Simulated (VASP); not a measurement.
OSZICAR of a VASP run on EuO (rock salt):

File OSZICAR:
```
       N       E                     dE             d eps       ncg     rms          rms(c)
DAV:   1     0.900522935638E+02    0.90052E+02   -0.62553E+03  1090   0.123E+03
DAV:   2    -0.772705344167E+01   -0.97779E+02   -0.92278E+02  1563   0.331E+02
DAV:   3    -0.156498975720E+02   -0.79228E+01   -0.78421E+01  1604   0.970E+01
DAV:   4    -0.157557722743E+02   -0.10587E+00   -0.10564E+00  1682   0.999E+00
DAV:   5    -0.157564343517E+02   -0.66208E-03   -0.66179E-03  1537   0.612E-01    0.185E+01
DAV:   6    -0.141395036824E+02    0.16169E+01   -0.11220E+01  1648   0.289E+01    0.183E+01
DAV:   7    -0.140539592028E+02    0.85544E-01   -0.46910E-01  1594   0.666E+00    0.109E+01
DAV:   8    -0.140538571673E+02    0.10204E-03   -0.79317E-02  1522   0.370E+00    0.402E-01
DAV:   9    -0.140535946652E+02    0.26250E-03   -0.19236E-03  1354   0.439E-01    0.159E-01
DAV:  10    -0.140536690026E+02   -0.74337E-04   -0.52582E-04  1578   0.286E-01    0.709E-02
DAV:  11    -0.140536679210E+02    0.10816E-05   -0.21435E-05  1643   0.572E-02    0.238E-02
DAV:  12    -0.140536689848E+02   -0.10637E-05   -0.17365E-06  1163   0.132E-02    0.118E-03
DAV:  13    -0.140536690402E+02   -0.55443E-07   -0.32769E-08   920   0.210E-03
   1 F= -.14053669E+02 E0= -.14053669E+02  d E =0.000000E+00
```

**Question.** Which electronic solver shows in the log?

**Answer.** It is blocked Davidson (ALGO = Normal, or the opening steps of other solvers). The INCAR had ALGO = Normal.

**Question.** Can the final energy be trusted as converged?

**Answer.** The calculation finished and met its thresholds. It stopped with EDIFF = 1E-7, NELM = 100 (PBEsol GGA, plane waves, VASP's PBE PAW potentials (set 64)). The 4f electrons are frozen in the core of the lanthanide potential, so 4f levels, which can set the real gap, and their magnetism are missing.

The compound is EuO in the rock salt structure. It was relaxed first with the 4f electrons frozen in the core, which changed the volume by -13 % from the starting cell. This leaves the cell much too small for real EuO, so the shrinkage is a failure of this setup and not a property of the compound.
